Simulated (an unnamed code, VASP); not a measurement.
## Mo2CO2 in two plane-wave programs

Wanted: the spread between two codes on one cell, functional and k mesh. The cell is taken from a series of runs on this material, whose earlier steps may have relaxed, scaled, displaced or heated it; both programs get it as it stands.

Method: plane waves, with VASP 6.6.1 beside it; LDA, in the unnamed code.

## (1) Set-up

The cell holds 5 atoms: 1 C, 2 Mo and 2 O. Cell: a = 3.047 Å, b = 3.047 Å, c = 32.600 Å, α = 90.0°, β = 90.0°, γ = 120.0°. Vacuum lies along c.

## (2) the unnamed code: zone-centre phonons, LDA

The unnamed code runs on its default PAW (the set named soft_2) files.

Second derivatives magnify differences that forces hide, and they need a tight electronic threshold.

File input.yaml:

```yaml
crystal:
  lattice:
    - [3.0473603928, 0.0, 0.0]
    - [-1.5236801964, 2.6390915146, 0.0]
    - [0.0, 0.0, 32.6]
  atoms:
    - { symbol: C, position: [0.0, 0.0, 0.3067484663] }
    - { symbol: Mo, position: [0.3333333333, 0.6666666667, 0.3407459856] }
    - { symbol: Mo, position: [0.6666666667, 0.3333333333, 0.2727509469] }
    - { symbol: O, position: [0.6666666667, 0.3333333333, 0.3742147815] }
    - { symbol: O, position: [0.3333333333, 0.6666666667, 0.239282151] }
  periodic: [true, true, false]
kpoints:
  mp_grid: { grid: [18, 18, 1] }
hamiltonian:
  xc: lda
scf:
  occupations: { method: methfessel_paxton, width: 0.15 }
output:
  eigenvalues: true
phonons:
  method: dfpt
```

The run is started by

```bash
$ dft run input.yaml --threads 8 --pin off --max-ram 14336MiB --backend cpu --events-out ev --progress --plain --runs-dir out
```

Numbers of over 12 decimals in the logs are rounded to 6 here.

Log:

```text
Warning: crystal.symmetry: narrowed to the stabiliser of the run's FFT grids — unitary ops 12 → 6. A phonons.method: dfpt run fills in the rows of the dynamical matrix that it does not solve by its symmetry operations, which is exact only for operations that map its FFT grids onto themselves: filled in by any other, the frequencies could depend on the order in which like atoms are typed, or, by more than the grids' own error, on where the crystal sits among the grids' points. Excluded: 6 operations. The run can therefore solve more perturbations, solve them on more k-points, or both, and cost more. [rest of the remark cut]
Engine: dft, aarch64-unknown-linux-gnu
Pseudopotentials: kind: paw
Pseudopotential: C, paw, valence charge 4, recommended cutoff 420 eV (normal), C.paw
Pseudopotential: Mo, paw, valence charge 14, recommended cutoff 420 eV (normal), Mo.paw
Pseudopotential: O, paw, valence charge 6, recommended cutoff 420 eV (normal), O.paw
Functional definition: SPW92
  exchange = slater_x
  correlation = pw_c
Crystal: 5 atoms, lattice volume = 262.178 Å³
Basis set: ecut = 420 eV, 5089 PW (Γ), exchange–correlation on 48×48×450 points (8 copies of the dense FFT grid, shifted against one another)
Bands: 27, of which v1, the nominal top of the filled ones, is band 22 counted from 1 (21 counted from 0)
Symmetry: 12 space group operations
k-points: 91 of 324 (irreducible under 2 space group operations, time reversal used)
Non-local potential: C, projectors of the file, l = 0: 2, l = 1: 2, l = 2: 1
Non-local potential: Mo, projectors of the file, l = 0: 3, l = 1: 2, l = 2: 2, l = 3: 1
Non-local potential: O, projectors of the file, l = 0: 2, l = 1: 2, l = 2: 1
PAW form: soft (Blöchl's): semilocal exchange-correlation on the pseudo side does not see the compensation charge
PAW frozen core: C, regenerated for the run's functional, and the local potential with it (the file was generated under x = pbe(κ = 0.804, μ = 0.219515), c = pbe(β = 0.066725))
PAW frozen core: Mo, regenerated for the run's functional, and the local potential with it (the file was generated under x = pbe(κ = 0.804, μ = 0.219515), c = pbe(β = 0.066725))
PAW frozen core: O, regenerated for the run's functional, and the local potential with it (the file was generated under x = pbe(κ = 0.804, μ = 0.219515), c = pbe(β = 0.066725))
PAW one-centre angular grid: C, 110 points (default); XC on 64 Gauss nodes
PAW one-centre angular grid: Mo, 590 points (default); XC on 64 Gauss nodes
PAW one-centre angular grid: O, 110 points (default); XC on 64 Gauss nodes
Initial density: superposition of atomic densities (neutral atoms: chi_scale 0, normalization atom), corrected by the library's trained network
Initial wavefunctions: pseudopotential atomic-orbital guess
Functional: x = slater, c = lda
SCF iter   1: F=—  HF=-11038.930271 eV  |F-HF|=—  |Δ(HF+E_count)|=         —  Δρ=5.48e-3  dr2=4.80e-2  ethr=1.77e-3  ⟨swp⟩=13.3  Hψ=19901  notcnv=0
preconditioner: auto → LDOS  [metal: Δε(μ)=0.046 eV  Ē_g=8.744 eV  σ=0.150 eV  W_gap=0.26  n_scr=20 (ndim 8)  ℏωp=12.1 eV  f_vac=0.782  D(μ)=1.35/eV (n_scr^D=10)  β→1.0]
SCF iter   2: F=—  HF=-11038.926187 eV  |F-HF|=—  |Δ(HF+E_count)|=   4.08e-3  S|Δr|=    0.00e0  Δρ=2.96e-3  dr2=2.06e-2  ethr=1.09e-4  ⟨swp⟩=3.3  Hψ=7428  notcnv=0
SCF iter   3: F=—  HF=-11038.919596 eV  |F-HF|=—  |Δ(HF+E_count)|=   6.59e-3  S|Δr|=    0.00e0  Δρ=5.68e-4  dr2=1.24e-3  ethr=4.68e-5  ⟨swp⟩=3.6  Hψ=5929  notcnv=0
SCF iter   4: F=—  HF=-11038.919456 eV  |F-HF|=—  |Δ(HF+E_count)|=   1.40e-4  S|Δr|=    0.00e0  Δρ=1.44e-4  dr2=1.04e-4  ethr=2.83e-6  ⟨swp⟩=3.2  Hψ=4831  notcnv=0
SCF iter   5: F=—  HF=-11038.919449 eV  |F-HF|=—  |Δ(HF+E_count)|=   7.08e-6  S|Δr|=    0.00e0  Δρ=4.58e-5  dr2=4.41e-6  ethr=2.35e-7  ⟨swp⟩=3.0  Hψ=4993  notcnv=0
SCF iter   6: F=—  HF=-11038.919441 eV  |F-HF|=—  |Δ(HF+E_count)|=   8.25e-6  S|Δr|=    0.00e0  Δρ=1.33e-5  dr2=3.83e-7  ethr=1.00e-8  ⟨swp⟩=3.9  Hψ=6227  notcnv=0
SCF iter   7: F=—  HF=-11038.919441 eV  |F-HF|=—  |Δ(HF+E_count)|=   3.09e-7  S|Δr|=    0.00e0  Δρ=3.32e-6  dr2=3.65e-8  ethr=8.70e-10  ⟨swp⟩=3.6  Hψ=5544  notcnv=0
SCF iter   8: F=—  HF=-11038.919441 eV  |F-HF|=—  |Δ(HF+E_count)|=   1.01e-7  S|Δr|=    0.00e0  Δρ=1.07e-6  dr2=1.86e-9  ethr=8.29e-11  ⟨swp⟩=3.6  Hψ=5279  notcnv=0
SCF iter   9: F=—  HF=-11038.919441 eV  |F-HF|=—  |Δ(HF+E_count)|=   3.46e-8  S|Δr|=    0.00e0  Δρ=1.42e-7  dr2=3.91e-11  ethr=4.22e-12  ⟨swp⟩=3.7  Hψ=5999  notcnv=0
SCF iter  10: F=-11038.919441 eV  HF=-11038.919441 eV  |F-HF|=1.46e-10  |Δ(HF+E_count)|=  6.69e-10  S|Δr|=    0.00e0  Δρ=3.08e-8  dr2=2.27e-12  ethr=1.00e-12  ⟨swp⟩=16.3  Hψ=22777  notcnv=0
SCF 1 converged in 10 iterations: F = -11038.919441 eV  dr2 = 2.27e-12
  greatest PAW one-centre occupation: 0.999 electrons in one spin orbital (limit 2), on the Mo atom at site 2 (counted from 0), in its partial waves of l = 0
DFPT response loops at Γ: preconditioner auto → none (partly filled bands, converged f_vac=0.779); β = 0.50; Broyden in place of MSR1
SCF converged after 10 iterations
Stability not checked: this state was not tested for a lower state beside it, because cold or Methfessel-Paxton smearing, or corrected tetrahedra, fill the levels in a way that the test cannot read (fill_not_monotonic; see scf.lower_state_search)
Free energy (F): -11038.919441 eV
Harris-Foulkes:  -11038.919441 eV  (|F-HF|=1.46e-10)
Internal energy: -11038.924136 eV  (E = F + TS)
E sigma→0 (E₀):  -11038.920615 eV
Entropy (-TS):   0.004695 eV (0.939 meV/atom)
Fermi energy:    -6.484653 eV
Step filling:    the computed levels leave a gap of 0.0550 eV = 0.4 smearing widths at the electron count; against every level under it full and every level over it empty, smearing changes F+E_penalty+E_count by +1.789 meV and its σ→0 estimate by +0.616 meV
--- Per-component energies (eV) ---
  E_band       = -1174.119355
  E_kinetic    = 1324.542925
  E_local      = -141763.605999  (includes V_loc(G=0)·N_el)
  E_nonlocal   = 420.571053
  E_hartree    = 69961.245734
  E_xc         = -559.032604
  E_vxc        = -705.035323  (∫ρ·V_xc dr)
  E_paw        = -6562.743837  (= ΣΔE_a)
  E_vpaw       = -373.088367  (= ΣTr[D̂ρ^β])
  E_aug_tail   = 0.005035  (compensation charges beyond the density's cutoff)
  E_ewald      = 66138.891249
  E_core_change = 1.202308  (= ΣΔE_core)
  E_smearing   = 0.004695  (= −TS)
  E_closure    = 0.000000  (closes the sum)
  Σ components = -11038.919441   (vs F -11038.919441, Δ=0.00e0)
--- Band table (eV; the first three rows and the last of 91) ---
  k-point 0: bands = [... 18 lower, -8.9139, -8.9139, -8.8561, -8.8561, -7.0747, -6.2044, -6.2044, -4.5119, ... 1 higher]
  k-point 1: bands = [... 18 lower, -9.4134, -8.9733, -8.4655, -8.3541, -7.0868, -6.1644, -6.1130, -4.4721, ... 1 higher]
  k-point 2: bands = [... 18 lower, -9.8759, -8.8934, -8.3449, -7.8936, -6.9545, -6.0153, -5.9379, -4.5042, ... 1 higher]
  k-point 90: bands = [... 18 lower, -10.6309, -10.1208, -7.7786, -6.9503, -6.0445, -5.1418, -4.7786, -4.4621, ... 1 higher]
--- Phonons (Γ-DFPT): 10 representative perturbations + reference, on 91 of 324 k-points (Σ response iterations 52) ---
  ASR residual: 9.146e-5 → 0.000e0 eV/Å²; symmetrization residual: 8.281e-6 eV/Å²
  The last average, over the group as it would stand without the narrowing to the FFT grids, took up to 2.503e-6 eV/Å² of the zone centre's force constants
  ASR residual per site (eV/Å²): 1.35e-6 9.15e-5 9.07e-5 3.74e-5 3.24e-5
  Γ frequencies (cm⁻¹): 0.00 0.00 0.00 175.83 175.83 275.98 336.32 336.32 380.19 380.19 542.06 557.36 657.78 772.64 772.64
  non-analytic LO–TO correction: not included (Born effective charges unavailable; polar crystals: no LO–TO splitting at Γ)
```

The job ended after 2.2 min (8 threads of Arm Neoverse V2, shared host).

## (3) VASP: zone-centre phonons, LDA

The same cell, functional (in two slightly different forms), mesh and smearing now go to VASP, with its own data sets.

Lines of VASP's logs that name or quote its potential files are left out.

File INCAR:

```
SYSTEM = Mo2CO2
PREC = Accurate
ENCUT = 600
EDIFF = 1E-08
NELM = 120
ISMEAR = 1
SIGMA = 0.15
LREAL = .FALSE.
ALGO = Normal
GGA = PW92
NBANDS = 28
LASPH = .TRUE.
LORBIT = 11
LWAVE = .FALSE.
LCHARG = .FALSE.
ISIF = 2
IBRION = 8
GGA_COMPAT = .FALSE.
NELMDL = -8
KPAR = 2
```

File POSCAR:

```
Mo2CO2
1.0
    3.0473603928      0.0000000000      0.0000000000
   -1.5236801964      2.6390915146      0.0000000000
    0.0000000000      0.0000000000     32.6000000000
C Mo O
1 2 2
Direct
    0.0000000000      0.0000000000      0.3067484663
    0.3333333333      0.6666666667      0.3407459857
    0.6666666667      0.3333333333      0.2727509470
    0.6666666667      0.3333333333      0.3742147816
    0.3333333333      0.6666666667      0.2392821511
```

File KPOINTS:

```
Automatic mesh
0
Gamma
18 18 1
0 0 0
```

PAW data sets: C, Mo_sv and O (LDA family, release 64).

The run is started by

```bash
$ mpirun -np 2 vasp_std
```

Log:

```text
[banner, memory and clock lines left out]
running    2 mpi-ranks, on    1 nodes
 distrk:  each k-point on    1 cores,    2 groups
 distr:  one band on    1 cores,    1 groups

 POSCAR found type information on POSCAR C MoO
 POSCAR found :  3 types and       5 ions
|                                                                             |
|               ----> ADVICE to this user running VASP <----                  |
|                                                                             |
|     You enforced a specific xc type in the INCAR file but a different       |
|     [... a line on the potential file left out ...]
|     I HOPE YOU KNOW WHAT YOU ARE DOING!                                     |
|                                                                             |

 LDA part: xc-table for (Slater(with rela. corr.)+PW92), standard interpolation
 POSCAR, INCAR and KPOINTS ok, starting setup
 FFT: planning ... GRIDC
 FFT: planning ... GRID_SOFT
 FFT: planning ... GRID
 WAVECAR not read
 entering main loop
       N       E                     dE             d eps       ncg     rms          rms(c)
DAV:   1     0.460821179591E+03    0.46082E+03   -0.25438E+04  2664   0.143E+03
DAV:   2    -0.205878275597E+02   -0.48141E+03   -0.47342E+03  2616   0.374E+02
DAV:   3    -0.592895458271E+02   -0.38702E+02   -0.37695E+02  2380   0.103E+02
DAV:   4    -0.605562206924E+02   -0.12667E+01   -0.12545E+01  2628   0.183E+01
DAV:   5    -0.605826066737E+02   -0.26386E-01   -0.26337E-01  2584   0.243E+00
DAV:   6    -0.605832012190E+02   -0.59455E-03   -0.59441E-03  2664   0.351E-01
DAV:   7    -0.605832226216E+02   -0.21403E-04   -0.21402E-04  2600   0.586E-02
DAV:   8    -0.605832234652E+02   -0.84357E-06   -0.84356E-06  2716   0.112E-02    0.540E+01
DAV:   9    -0.516047361761E+02    0.89785E+01   -0.64971E+01  2176   0.514E+01    0.105E+01
DAV:  10    -0.512180153353E+02    0.38672E+00   -0.14305E+01  2196   0.256E+01    0.127E+01
DAV:  11    -0.505960381249E+02    0.62198E+00   -0.25018E+00  2436   0.127E+01    0.231E+00
DAV:  12    -0.506062289312E+02   -0.10191E-01   -0.24883E-01  2256   0.302E+00    0.678E-01
DAV:  13    -0.505995358144E+02    0.66931E-02   -0.26934E-02  2376   0.105E+00    0.245E-01
DAV:  14    -0.505997954436E+02   -0.25963E-03   -0.47978E-03  2504   0.429E-01    0.111E-01
[...]
DAV:  24    -0.506004338146E+02   -0.19283E-05   -0.45512E-08  1928   0.913E-04    0.204E-04
DAV:  25    -0.506004346935E+02   -0.87890E-06   -0.12201E-08  1524   0.419E-04    0.594E-05
DAV:  26    -0.506004354696E+02   -0.77610E-06   -0.20156E-08  1768   0.370E-04    0.142E-04
DAV:  27    -0.506004357107E+02   -0.24108E-06   -0.35450E-09  1480   0.207E-04    0.440E-05
DAV:  28    -0.506004358169E+02   -0.10623E-06   -0.27761E-10  1316   0.113E-04    0.575E-05
DAV:  29    -0.506004358808E+02   -0.63934E-07    0.11773E-10  1236   0.791E-05    0.179E-05
DAV:  30    -0.506004359059E+02   -0.25074E-07    0.33725E-10  1116   0.660E-05    0.177E-05
DAV:  31    -0.506004359156E+02   -0.96479E-08    0.43961E-10  1084   0.381E-05
   1 F= -.50600436E+02 E0= -.50601988E+02  d E =0.465641E-02
 Linear response reoptimize wavefunctions to high precision
DAV:   1    -0.506004359200E+02   -0.44884E-08    0.47753E-10  1112   0.224E-05
DAV:   2    -0.506004359200E+02    0.29104E-10    0.49231E-10  1084   0.712E-06
 Linear response DOF=           6
 Linear response progress:
  Degree of freedom:   1/  6
       N       E                     dE             d eps       ncg     rms          rms(c)
RMM:   1    -0.134462749459E+00   -0.13446E+00   -0.27113E-02 11558   0.179E+00
RMM:   2    -0.120405992092E+00    0.14057E-01   -0.11910E-02  7888   0.459E-01    0.307E-01
RMM:   3    -0.120629142119E+00   -0.22315E-03   -0.22636E-03  7842   0.198E-01    0.157E-01
RMM:   4    -0.121575098006E+00   -0.94596E-03   -0.11111E-03  8010   0.150E-01    0.195E-02
RMM:   5    -0.121483647240E+00    0.91451E-04   -0.72693E-05  8300   0.393E-02    0.621E-03
[...]
RMM:  10    -0.121464865837E+00   -0.40771E-06   -0.93122E-09  9449   0.996E-05    0.345E-05
RMM:  11    -0.121464873693E+00   -0.78552E-08    0.84371E-09  9533   0.348E-05    0.928E-06
 first order change of Fermi-energy   0.11514E-02
 force on displaced ion       1 direction 1 : -25.193   0.000   0.000
 Linear response progress:
  Degree of freedom:   2/  6
       N       E                     dE             d eps       ncg     rms          rms(c)
RMM:   1    -0.157556085803E+00   -0.15756E+00   -0.25601E-02  5147   0.177E+00
RMM:   2    -0.143209920771E+00    0.14346E-01   -0.10995E-02  3210   0.498E-01    0.589E-01
RMM:   3    -0.147081176563E+00   -0.38713E-02   -0.34786E-03  3192   0.312E-01    0.544E-01
RMM:   4    -0.146954399430E+00    0.12678E-03   -0.80740E-03  3437   0.429E-01    0.443E-01
RMM:   5    -0.143909920633E+00    0.30445E-02   -0.13844E-03  2845   0.188E-01    0.212E-02
RMM:   6    -0.143872900947E+00    0.37020E-04   -0.98620E-05  3234   0.442E-02    0.170E-02
RMM:   7    -0.143880432817E+00   -0.75319E-05   -0.70879E-06  3557   0.136E-02    0.470E-03
RMM:   8    -0.143864403099E+00    0.16030E-04   -0.75341E-07  3379   0.376E-03    0.276E-03
RMM:   9    -0.143852049200E+00    0.12354E-04   -0.41886E-07  3524   0.191E-03    0.282E-04
[...]
RMM:  16    -0.669033344769E+00    0.28995E-07   -0.37896E-07 18981   0.296E-05    0.159E-06
RMM:  17    -0.669033374502E+00   -0.29732E-07   -0.21208E-07 19549   0.200E-05    0.687E-07
RMM:  18    -0.669033390027E+00   -0.15525E-07   -0.13640E-07 19366   0.139E-05    0.388E-07
RMM:  19    -0.669033399530E+00   -0.95037E-08   -0.85065E-08 15794   0.105E-05    0.146E-07
 first order change of Fermi-energy  -0.20656E-03
 force on displaced ion       2 direction 1 : -13.919  -0.005  -0.001
 Linear response progress:
  Degree of freedom:   4/  6
       N       E                     dE             d eps       ncg     rms          rms(c)
RMM:   1    -0.109784660558E+01   -0.10978E+01   -0.38956E-01  2254   0.237E+01
RMM:   2    -0.909996287893E+00    0.18785E+00   -0.28696E-01  2866   0.370E+00    0.195E-01
RMM:   3    -0.914546964381E+00   -0.45507E-02   -0.25390E-02  3700   0.955E-01    0.221E-01
RMM:   4    -0.913971718557E+00    0.57525E-03   -0.11609E-03  3497   0.205E-01    0.132E-01
RMM:   5    -0.913278636923E+00    0.69308E-03   -0.48411E-04  3354   0.136E-01    0.728E-02
RMM:   6    -0.913172805050E+00    0.10583E-03   -0.35051E-04  3593   0.694E-02    0.424E-02
RMM:   7    -0.913143721474E+00    0.29084E-04    0.14963E-05  3838   0.374E-02    0.100E-02
RMM:   8    -0.913165134327E+00   -0.21413E-04   -0.84946E-06  4094   0.131E-02    0.445E-03
RMM:   9    -0.913204986815E+00   -0.39852E-04   -0.83537E-06  3483   0.607E-03    0.173E-03
RMM:  10    -0.913208403044E+00   -0.34162E-05    0.17835E-08  3743   0.256E-03    0.114E-03
RMM:  11    -0.913218227698E+00   -0.98247E-05   -0.32478E-06  3672   0.230E-03    0.641E-04
RMM:  12    -0.913225618662E+00   -0.73910E-05   -0.20556E-06  3609   0.197E-03    0.442E-04
RMM:  13    -0.913233617608E+00   -0.79989E-05   -0.17720E-06  3679   0.206E-03    0.252E-04
RMM:  14    -0.913235330239E+00   -0.17126E-05   -0.14215E-06  4035   0.677E-04    0.147E-04
RMM:  15    -0.913235871488E+00   -0.54125E-06   -0.45669E-07  3532   0.534E-04    0.852E-05
RMM:  16    -0.913236375444E+00   -0.50396E-06   -0.47809E-07  3782   0.329E-04    0.532E-05
RMM:  17    -0.913236976250E+00   -0.60081E-06   -0.16609E-07  3732   0.209E-04    0.214E-05
RMM:  18    -0.913236956276E+00    0.19975E-07   -0.85278E-08  3636   0.103E-04    0.125E-05
RMM:  19    -0.913237037634E+00   -0.81358E-07   -0.11638E-07  3716   0.102E-04    0.737E-06
RMM:  20    -0.913237062585E+00   -0.24951E-07   -0.60181E-08  3636   0.812E-05    0.345E-06
RMM:  21    -0.913237067475E+00   -0.48897E-08   -0.79388E-08  3580   0.383E-05    0.196E-06
 first order change of Fermi-energy   0.44667E+01
 force on displaced ion       2 direction 3 :   0.000   0.000 -29.302
 Linear response progress:
  Degree of freedom:   5/  6
       N       E                     dE             d eps       ncg     rms          rms(c)
RMM:   1    -0.368288939596E+00   -0.36829E+00    0.16294E-01 20450   0.302E+00
RMM:   2    -0.347690453453E+00    0.20598E-01   -0.29138E-02 14295   0.796E-01    0.241E-01
RMM:   3    -0.349188473876E+00   -0.14980E-02   -0.41473E-03 14992   0.204E-01    0.131E-01
RMM:   4    -0.350483363541E+00   -0.12949E-02   -0.51420E-04 14163   0.109E-01    0.256E-02
RMM:   5    -0.350617194824E+00   -0.13383E-03   -0.72947E-05 14830   0.356E-02    0.341E-02
RMM:   6    -0.350585402637E+00    0.31792E-04   -0.15371E-05 13468   0.212E-02    0.708E-03
RMM:   7    -0.350512057327E+00    0.73345E-04   -0.25360E-06 15473   0.938E-03    0.129E-03
RMM:   8    -0.350511270195E+00    0.78713E-06   -0.37232E-07 15726   0.211E-03    0.689E-04
RMM:   9    -0.350513442626E+00   -0.21724E-05   -0.82346E-08 16342   0.800E-04    0.317E-04
RMM:  10    -0.350514335324E+00   -0.89270E-06   -0.13333E-07 16490   0.307E-04    0.735E-05
RMM:  11    -0.350514741838E+00   -0.40651E-06   -0.45322E-08 17204   0.869E-05    0.359E-05
RMM:  12    -0.350515000508E+00   -0.25867E-06   -0.37155E-09 15603   0.455E-05    0.866E-06
RMM:  13    -0.350515048670E+00   -0.48161E-07   -0.69868E-09 17749   0.169E-05    0.253E-06
RMM:  14    -0.350515049899E+00   -0.12291E-08   -0.22654E-09 16096   0.675E-06    0.801E-07
 first order change of Fermi-energy   0.69656E-04
 force on displaced ion       4 direction 1 :  -7.274  -0.003   0.010
 Linear response progress:
  Degree of freedom:   6/  6
       N       E                     dE             d eps       ncg     rms          rms(c)
RMM:   1    -0.414116867788E+00   -0.41412E+00    0.17099E-01  4409   0.297E+00
RMM:   2    -0.393567068728E+00    0.20550E-01   -0.26042E-02  3197   0.778E-01    0.519E-01
RMM:   3    -0.394728758513E+00   -0.11617E-02   -0.56342E-03  3231   0.266E-01    0.295E-01
RMM:   4    -0.399704366766E+00   -0.49756E-02   -0.48697E-03  3497   0.362E-01    0.495E-01
RMM:   5    -0.395371473168E+00    0.43329E-02   -0.21935E-03  3290   0.241E-01    0.127E-01
RMM:   6    -0.395390749110E+00   -0.19276E-04   -0.46481E-04  2980   0.956E-02    0.253E-02
RMM:   7    -0.395118788349E+00    0.27196E-03   -0.58636E-05  3384   0.373E-02    0.114E-02
RMM:   8    -0.395053662331E+00    0.65126E-04   -0.37004E-06  3622   0.121E-02    0.480E-03
RMM:   9    -0.395014547591E+00    0.39115E-04   -0.36021E-07  3408   0.557E-03    0.185E-03
RMM:  10    -0.394988307041E+00    0.26241E-04    0.21377E-07  3127   0.306E-03    0.107E-03
RMM:  11    -0.394968508573E+00    0.19798E-04   -0.18360E-07  3250   0.241E-03    0.745E-04
RMM:  12    -0.394947554292E+00    0.20954E-04   -0.79017E-07  3329   0.207E-03    0.468E-04
RMM:  13    -0.394935505462E+00    0.12049E-04    0.11671E-07  3303   0.149E-03    0.275E-04
RMM:  14    -0.394931637367E+00    0.38681E-05    0.32686E-07  3501   0.763E-04    0.205E-04
RMM:  15    -0.394928810012E+00    0.28274E-05    0.84039E-09  3740   0.646E-04    0.874E-05
RMM:  16    -0.394927981225E+00    0.82879E-06   -0.28180E-07  3496   0.337E-04    0.417E-05
RMM:  17    -0.394927545605E+00    0.43562E-06   -0.79766E-08  3521   0.185E-04    0.268E-05
RMM:  18    -0.394927354641E+00    0.19096E-06   -0.80935E-08  3442   0.124E-04    0.123E-05
RMM:  19    -0.394927268625E+00    0.86016E-07   -0.54433E-08  3435   0.101E-04    0.754E-06
RMM:  20    -0.394927219326E+00    0.49299E-07   -0.32462E-08  3415   0.549E-05    0.425E-06
RMM:  21    -0.394927240310E+00   -0.20984E-07   -0.53491E-08  3436   0.613E-05    0.207E-06
RMM:  22    -0.394927235392E+00    0.49180E-08   -0.40782E-08  3101   0.263E-05    0.101E-06
 first order change of Fermi-energy  -0.21198E+01
 force on displaced ion       4 direction 3 :  -0.000  -0.000 -16.098
 Linear response finished
```

(Part 1 of 2 ends here.)

[Lines on the potential files, build, host, timing and source positions are cut from VASP's logs without a mark.]

[Logs are printed without paths, hosts, clocks, repeated set-up lines and the standing remarks that a program may print on its own settings, such as how far it seeks lower states.]

[Hosts, paths, dates, database ids (printed as entryN), source tags and the programs' standing remarks are cut or masked in the printed files.]

[VASP runs that did not converge can be left out without a line of their own.]
